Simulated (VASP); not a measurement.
Output of a VASP run:

OUTCAR:
```
 ion  position               nearest neighbor table
   1  0.250  0.250  0.250-   3 2.87   3 2.87   3 2.87   3 2.87   2 3.31   2 3.31   2 3.31   2 3.31
                             2 3.31   2 3.31
   2  0.750  0.750  0.750-   3 2.87   3 2.87   3 2.87   3 2.87   1 3.31   1 3.31   1 3.31   1 3.31
                             1 3.31   1 3.31
   3  0.000  0.000  0.000-   2 2.87   2 2.87   2 2.87   1 2.87   1 2.87   1 2.87   2 2.87   1 2.87
  LATTYP: Found a face centered cubic cell.
 ALAT       =     6.6261240000
 Subroutine PRICEL returns:
 Original cell was already a primitive cell.
 Subroutine GETGRP returns: Found 48 space group operations
The static configuration has the point symmetry O_h .
The dynamic configuration has the point symmetry O_h .
 Subroutine INISYM returns: Found 48 space group operations
 Subroutine IBZKPT returns following result:
 Found     35 irreducible k-points:

 Following reciprocal coordinates:
            Coordinates               Weight
  0.000000  0.000000  0.000000      1.000000
  0.111111  0.000000  0.000000      8.000000
  0.222222  0.000000  0.000000      8.000000
  0.333333  0.000000  0.000000      8.000000
  0.444444  0.000000  0.000000      8.000000
  0.111111  0.111111  0.000000      6.000000
  0.222222  0.111111  0.000000     24.000000
  0.333333  0.111111  0.000000     24.000000
  0.444444  0.111111  0.000000     24.000000
 -0.444444  0.111111  0.000000     24.000000
 -0.333333  0.111111  0.000000     24.000000
 -0.222222  0.111111  0.000000     24.000000
 -0.111111  0.111111  0.000000     12.000000
  0.222222  0.222222  0.000000      6.000000
  0.333333  0.222222  0.000000     24.000000
  0.444444  0.222222  0.000000     24.000000
 -0.444444  0.222222  0.000000     24.000000
 -0.333333  0.222222  0.000000     24.000000
 -0.222222  0.222222  0.000000     12.000000
  0.333333  0.333333  0.000000      6.000000
  0.444444  0.333333  0.000000     24.000000
 -0.444444  0.333333  0.000000     24.000000
 -0.333333  0.333333  0.000000     12.000000
  0.444444  0.444444  0.000000      6.000000
 -0.444444  0.444444  0.000000     12.000000
  0.333333  0.222222  0.111111     24.000000
  0.444444  0.222222  0.111111     48.000000
 -0.444444  0.222222  0.111111     48.000000
  0.444444  0.333333  0.111111     24.000000
 -0.444444  0.333333  0.111111     48.000000
 -0.333333  0.333333  0.111111     48.000000
 -0.222222  0.333333  0.111111     24.000000
 -0.444444  0.444444  0.111111     24.000000
 -0.333333  0.444444  0.111111     24.000000
 -0.333333  0.444444  0.222222     24.000000
   k-points           NKPTS =     35   k-points in BZ     NKDIM =     35   number of bands    NBANDS=     13
   number of dos      NEDOS =    301   number of ions     NIONS =      3
   total plane-waves  NPLWV =  21952
   dimension x,y,z NGX =    28 NGY =   28 NGZ =   28
   dimension x,y,z NGXF=    56 NGYF=   56 NGZF=   56
   ions per type =               2   1
   PREC   = accura    normal or accurate (medium, high low for compatibility)
   ISTART =      0    job   : 0-new  1-cont  2-samecut
   ICHARG =      2    charge: 1-file 2-atom 10-const
   ISPIN  =      1    spin polarized calculation?
   LNONCOLLINEAR =      F non collinear calculations
   LSORBIT =      F    spin-orbit coupling
   INIWAV =      1    electr: 0-lowe 1-rand  2-diag
   ENCUT  =  300.0 eV  22.05 Ry    4.70 a.u.   6.62  6.62  6.62*2*pi/ulx,y,z
   NELM   =    100;   NELMIN=  2; NELMDL= -5     # of ELM steps
   EDIFF  = 0.1E-05   stopping-criterion for ELM
   LREAL  =      F    real-space projection
   NLSPLINE    = F    spline interpolate recip. space projectors
   LMAXMIX     =    4 max onsite mixed and CHGCAR
   VOSKOWN=      0    Vosko Wilk Nusair interpolation
   EDIFFG = 0.1E-04   stopping-criterion for IOM
   NSW    =      0    number of steps for IOM
   NBLOCK =      1;   KBLOCK =      1    inner block; outer block
   IBRION =     -1    ionic relax: 0-MD 1-quasi-New 2-CG
   NFREE  =      0    steps in history (QN), initial steepest desc. (CG)
   ISIF   =      2    stress and relaxation
...
```

OSZICAR:
```
       N       E                     dE             d eps       ncg     rms          rms(c)
DAV:   1     0.754839112012E+02    0.75484E+02   -0.67027E+03   920   0.103E+03
DAV:   2    -0.247699503304E+01   -0.77961E+02   -0.76554E+02   945   0.251E+02
DAV:   3    -0.753693678640E+01   -0.50599E+01   -0.49626E+01  1165   0.695E+01
DAV:   4    -0.764042612729E+01   -0.10349E+00   -0.10348E+00  1082   0.107E+01
DAV:   5    -0.764420114083E+01   -0.37750E-02   -0.37750E-02  1251   0.181E+00    0.334E+00
DAV:   6    -0.742252324194E+01    0.22168E+00   -0.23942E-01  1075   0.224E+00    0.192E+00
DAV:   7    -0.735916959412E+01    0.63354E-01   -0.20640E-01  1075   0.304E+00    0.463E-01
DAV:   8    -0.736029960150E+01   -0.11300E-02   -0.13559E-02  1080   0.157E+00    0.171E-01
DAV:   9    -0.736054365385E+01   -0.24405E-03   -0.93537E-04  1135   0.395E-01    0.301E-02
DAV:  10    -0.736054088883E+01    0.27650E-05   -0.86915E-05  1029   0.547E-02    0.991E-03
DAV:  11    -0.736055056501E+01   -0.96762E-05   -0.25614E-05  1023   0.447E-02    0.675E-03
DAV:  12    -0.736055060014E+01   -0.35127E-07   -0.40673E-07   820   0.882E-03
   1 F= -.73605506E+01 E0= -.73603638E+01  d E =-.373547E-03
```

OUTCAR:
```
------------------------ aborting loop because EDIFF is reached ----------------------------------------
  FORCE on cell =-STRESS in cart. coord.  units (eV):
  Direction    XX          YY          ZZ          XY          YZ          ZX
  --------------------------------------------------------------------------------------
  Total        1.7531287      1.7531287      1.7531287      0.0000000      0.0000000     -0.0000000
  in kB       38.6194154     38.6194154     38.6194154      0.0000000      0.0000000     -0.0000000
  external PRESSURE =      38.6194154 kB  Pullay stress =       0.0000000 kB
  volume of cell :       72.73
      direct lattice vectors                 reciprocal lattice vectors
     0.000000000  3.313062000  3.313062000    -0.150917791  0.150917791  0.150917791
     3.313062000  0.000000000  3.313062000     0.150917791 -0.150917791  0.150917791
     3.313062000  3.313062000  0.000000000     0.150917791  0.150917791 -0.150917791
  FREE ENERGIE OF THE ION-ELECTRON SYSTEM (eV)
  ---------------------------------------------------
  free  energy   TOTEN  =        -7.3605506001 eV

  energy  without entropy=       -7.3601770532  energy(sigma->0) =       -7.36036383
```
(Selected blocks of OUTCAR.)

POSCAR:
```
Mg2Sn
1
    0.0000000000     3.3130620000     3.3130620000
    3.3130620000     0.0000000000     3.3130620000
    3.3130620000     3.3130620000     0.0000000000
Mg Sn
2 1
Direct
  0.2500000000   0.2500000000   0.2500000000
  0.7500000000   0.7500000000   0.7500000000
  0.0000000000   0.0000000000   0.0000000000
```

Question: Write an INCAR and KPOINTS that could have produced this output.

Answer: One answer among several that fit: the input of the run itself, PBE GGA, plane waves, VASP's PBE PAW potentials (set 64).

### KPOINTS
```
Automatic mesh
0
Gamma
9 9 9
0 0 0
```

INCAR:
```
SYSTEM  =  Mg2Sn
PREC  =  Accurate; ENCUT  =  300; LREAL  =  .False.
LASPH  =  .True.
EDIFF  =  1E-6; NELM  =  100; ALGO  =  Normal
LMAXMIX  =  4
ISMEAR  =  -1; SIGMA  =  0.02
GGA  =  PE
ISIF  =  2
LWAVE  =  .False.; LCHARG  =  .False.
```

POTCAR, in this order: Mg Sn_d (PBE.64 set). Program: vasp_std.

At this cut-off the stress carries a Pulay error, which pulls relaxed volumes low.

The structure is a typed Mg2Sn crystal (Fm-3m). The cell was not relaxed at this level, and its volume differs by -5.9 % from the start's.
